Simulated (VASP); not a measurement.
## Cu/graphene/Cu: a layered stack

Wanted: work functions of both faces and the states inside the barrier.

Main program and level: VASP 6.6.1; PBE; plane waves and PAW (Cu, C).

## (1) The starting structure

The cell holds 14 atoms: 8 Cu and 6 C. Cell: a = 2.460 Å, b = 2.460 Å, c = 41.441 Å, α = 90.0°, β = 90.0°, γ = 120.0°. It derives from  (Cu/graphene/Cu). Vacuum lies along c.

Structure file:

```
Cu C
1.0
     2.46000    0.00000    0.00000
    -1.23000    2.13042    0.00000
     0.00000    0.00000   41.44093
Cu C
8 6
Cartesian
  0.0000 0.0000 8.0000
  0.0000 1.4203 10.1568
  1.2300 0.7101 12.3136
  0.0000 0.0000 14.4705
  0.0000 0.0000 26.9705
  0.0000 1.4203 29.1273
  1.2300 0.7101 31.2841
  0.0000 0.0000 33.4409
  0.0000 0.0000 17.3705
  0.0000 1.4203 17.3705
  0.0000 0.0000 20.7205
  1.2300 0.7101 20.7205
  0.0000 0.0000 24.0705
  0.0000 1.4203 24.0705
```

## (2) Relaxing the slab

All atoms relax at the fixed cell.

INCAR

```
SYSTEM = Cu4C3
PREC = Normal
ENCUT = 400
EDIFF = 1E-05
NELM = 120
ISMEAR = -1
SIGMA = 0.1
LREAL = Auto
ALGO = Fast
GGA = PE
NBANDS = 70
LASPH = .TRUE.
LORBIT = 11
LWAVE = .FALSE.
LCHARG = .FALSE.
KPAR = 4
IBRION = 2
NSW = 60
ISIF = 2
EDIFFG = -0.03
POTIM = 0.4
MAXMIX = 40
IDIPOL = 3
LDIPOL = .TRUE.
DIPOL = 0.5 0.5 0.5
```

POSCAR

```
Cu4C3
1.0
    2.4600000000      0.0000000000      0.0000000000
   -1.2300000000      2.1304224933      0.0000000000
    0.0000000000      0.0000000000     41.4409283929
Cu C
8 6
Direct
    0.0000000000      0.0000000000      0.1930458682
    0.3333333300      0.6666666700      0.2450915506
    0.6666666700      0.3333333300      0.2971372330
    0.0000000000      0.0000000000      0.3491829155
    0.0000000000      0.0000000000      0.6508170845
    0.3333333300      0.6666666700      0.7028627670
    0.6666666700      0.3333333300      0.7549084494
    0.0000000000      0.0000000000      0.8069541318
    0.0000000000      0.0000000000      0.4191620427
    0.3333333300      0.6666666700      0.4191620427
    0.0000000000      0.0000000000      0.5000000000
    0.6666666700      0.3333333300      0.5000000000
    0.0000000000      0.0000000000      0.5808379573
    0.3333333300      0.6666666700      0.5808379573
```

KPOINTS

```
Automatic mesh
0
Gamma
12 12 1
0 0 0
```

The projector-augmented-wave data sets are Cu and C (PBE family, release 64).

Command:

```
mpirun -np 4 vasp_std
```

Output:

```text
[banner, memory and clock lines left out]
running    4 mpi-ranks, on    1 nodes
[...]
LDA part: xc-table for (Slater+PW92), standard interpolation
 POSCAR, INCAR and KPOINTS ok, starting setup
[...]
entering main loop
       N       E                     dE             d eps       ncg     rms          rms(c)
DAV:   1     0.113045974170E+04    0.11305E+04   -0.41304E+04  2692   0.187E+03
DAV:   2     0.122968308362E+03   -0.10075E+04   -0.93915E+03  2732   0.454E+02
DAV:   3    -0.760151015431E+02   -0.19898E+03   -0.18218E+03  3600   0.236E+02
DAV:   4    -0.966681741057E+02   -0.20653E+02   -0.19589E+02  3760   0.775E+01
[...]
RMM:  35    -0.830249784112E+02   -0.15774E-04   -0.32262E-05  1946   0.315E-02    0.213E-02
RMM:  36    -0.830250298290E+02   -0.51418E-04   -0.37302E-05  1952   0.284E-02    0.282E-02
RMM:  37    -0.830250247861E+02    0.50429E-05   -0.63815E-06  1564   0.207E-02
   1 F= -.83025025E+02 E0= -.82979097E+02  d E =-.830250E+02
[... from here on, the cycles between the ionic steps are left out ...]
   2 F= -.83032186E+02 E0= -.82986547E+02  d E =-.716111E-02
   6 F= -.83055504E+02 E0= -.83011146E+02  d E =-.577381E-02
  11 F= -.83070036E+02 E0= -.83025789E+02  d E =-.377004E-02
  16 F= -.83079049E+02 E0= -.83034095E+02  d E =-.742095E-02
  21 F= -.83107688E+02 E0= -.83059482E+02  d E =-.636627E-02
  26 F= -.83116494E+02 E0= -.83066562E+02  d E =-.370558E-02
  31 F= -.83125376E+02 E0= -.83075581E+02  d E =-.204770E-02
  36 F= -.83135641E+02 E0= -.83086009E+02  d E =-.206816E-02
  41 F= -.83155054E+02 E0= -.83106677E+02  d E =-.139837E-01
  46 F= -.83165140E+02 E0= -.83116219E+02  d E =-.410142E-02
  51 F= -.83171335E+02 E0= -.83121183E+02  d E =-.461161E-02
  56 F= -.83179455E+02 E0= -.83129383E+02  d E =-.237931E-02
  59 F= -.83186364E+02 E0= -.83136336E+02  d E =-.641632E-02
  60 F= -.83188895E+02 E0= -.83138959E+02  d E =-.894810E-02
[...]
opt :  10.1044  next Energy=   -83.189424 (dE=-0.948E-02)
```

It took 18 min on 4 MPI ranks of AMD EPYC 7R43, shared host; peak memory 1.1 GiB.

The logs omit lines about the potential files and the build; timing stands in the text.

OUTCAR, selected parts (step 2):

```text
 dipolmoment           0.000000      0.000000      0.000385 electrons x Angstroem

 k-point     1 :       0.0000    0.0000    0.0000
  band No.  band energies     occupation
    ...
     58       1.2133      2.00000
     59       1.5199      2.00000
     60       1.5286      2.00000
     61       2.3555      1.99564
     62       2.3705      1.99494
     63       7.1558      0.00000
     64       7.3054      0.00000
     65       7.5994      0.00000
     66       8.2608      0.00000
     67       8.4317      0.00000
    ...

  Total        6.8701719      6.8701719      0.2979934     -0.0000000     -0.0000000      0.0000000
  in kB       50.6813137     50.6813137      2.1982997     -0.0000000     -0.0000000      0.0000000
  external PRESSURE =      34.5203090 kB  Pullay stress =       0.0000000 kB

 POSITION                                       TOTAL-FORCE (eV/Angst)
 -----------------------------------------------------------------------------------
      0.00000      0.00000      7.44678         0.000000      0.000000     -0.127789
     -0.00000      1.42028      9.56480         0.000000      0.000000      0.186828
      1.23000      0.71014     11.72295         0.000000      0.000000     -0.101662
      0.00000      0.00000     13.85939         0.000000      0.000000     -0.035990
      0.00000      0.00000     27.58204         0.000000      0.000000      0.121355
     -0.00000      1.42028     29.74282         0.000000      0.000000     -0.049298
      1.23000      0.71014     31.88120         0.000000      0.000000     -0.086247
      0.00000      0.00000     34.00652         0.000000      0.000000      0.101798
     -1.23000      2.13042     17.18919        -0.000000      0.000000      0.023370
     -0.00000      1.42028     17.18971        -0.000000      0.000000      0.008622
     -0.00000      0.00000     20.70198         0.000000     -0.000000     -0.054183
      1.23000      0.71014     20.69885         0.000000     -0.000000      0.052415
      0.00000      0.00000     24.25548        -0.000000      0.000000     -0.194305
     -0.00000      1.42028     24.24477         0.000000     -0.000000      0.155087
 -----------------------------------------------------------------------------------
    total drift:                                0.000007      0.000007     -0.001980

  FREE ENERGIE OF THE ION-ELECTRON SYSTEM (eV)
  ---------------------------------------------------
  free  energy   TOTEN  =       -83.1888954365 eV

  energy  without entropy=      -83.0890227341  energy(sigma->0) =      -83.13895909

 vacuum level on the upper side and lower side of the slab         7.788         7.767

[... 19 further parts left out ...]
[key lines of the parts left out:]
E-fermi :   2.9682
```

The steps of the relaxation (22 of 60):

| step | energy less that of the first step (eV) | largest force (eV/Å) |
| --- | --- | --- |
| 1 | 0.0000 | 0.2996 |
| 4 | -0.0125 | 0.3688 |
| 7 | -0.0311 | 0.1685 |
| 9 | -0.0411 | 0.1393 |
| 12 | -0.0461 | 0.1330 |
| 15 | -0.0512 | 0.1574 |
| 18 | -0.0609 | 0.1672 |
| 21 | -0.0827 | 0.1599 |
| 23 | -0.0861 | 0.3288 |
| 26 | -0.0915 | 0.1171 |
| 29 | -0.0984 | 0.0900 |
| 32 | -0.1062 | 0.1103 |
| 35 | -0.1091 | 0.2022 |
| 38 | -0.1160 | 0.2996 |
| 40 | -0.1273 | 0.1409 |
| 43 | -0.1337 | 0.1309 |
| 46 | -0.1401 | 0.0997 |
| 49 | -0.1430 | 0.0859 |
| 52 | -0.1467 | 0.1399 |
| 54 | -0.1501 | 0.1126 |
| 57 | -0.1549 | 0.1301 |
| 60 | -0.1639 | 0.1943 |

The atoms that moved most (Å):

```csv
atom,dx,dy,dz,length
Cu6,0.000,0.000,0.616,0.616
Cu5,0.000,0.000,0.612,0.612
Cu4,0.000,0.000,-0.611,0.611
Cu7,0.000,0.000,0.597,0.597
Cu2,0.000,0.000,-0.592,0.592
Cu3,0.000,0.000,-0.591,0.591
Cu8,0.000,0.000,0.566,0.566
Cu1,0.000,0.000,-0.553,0.553
```

The relaxed structure:

```xyz
14
Lattice="2.4600 0.0000 0.0000 -1.2300 2.1304 0.0000 0.0000 0.0000 41.4409" Properties=species:S:1:pos:R:3
Cu    0.0000    0.0000    7.4468
Cu    0.0000    1.4203    9.5648
Cu    1.2300    0.7101   11.7230
Cu    0.0000    0.0000   13.8594
Cu    0.0000    0.0000   27.5820
Cu    0.0000    1.4203   29.7428
Cu    1.2300    0.7101   31.8812
Cu    0.0000    0.0000   34.0065
C     0.0000    0.0000   17.1892
C     0.0000    1.4203   17.1897
C     0.0000    0.0000   20.7020
C     1.2300    0.7101   20.6989
C     0.0000    0.0000   24.2555
C     0.0000    1.4203   24.2448
```

The run used up its steps with a largest force of 0.19 eV/Å at its last finished step, so it is continued.

(Part 1 of 3 ends here.)

[Lines on the potential files, build, host, timing and source positions are cut from VASP's logs without a mark.]

[Logs are printed without paths, hosts, clocks, repeated set-up lines and the standing remarks that a program may print on its own settings, such as how far it seeks lower states.]

[Hosts, paths, dates, database ids (printed as entryN), source tags and the programs' standing remarks are cut or masked in the printed files.]

[Runs that stopped without an error message from VASP are left out.]

[In band tables of VASP the shares of atoms and orbitals are scaled to a sum of 1 inside the atoms' spheres.]
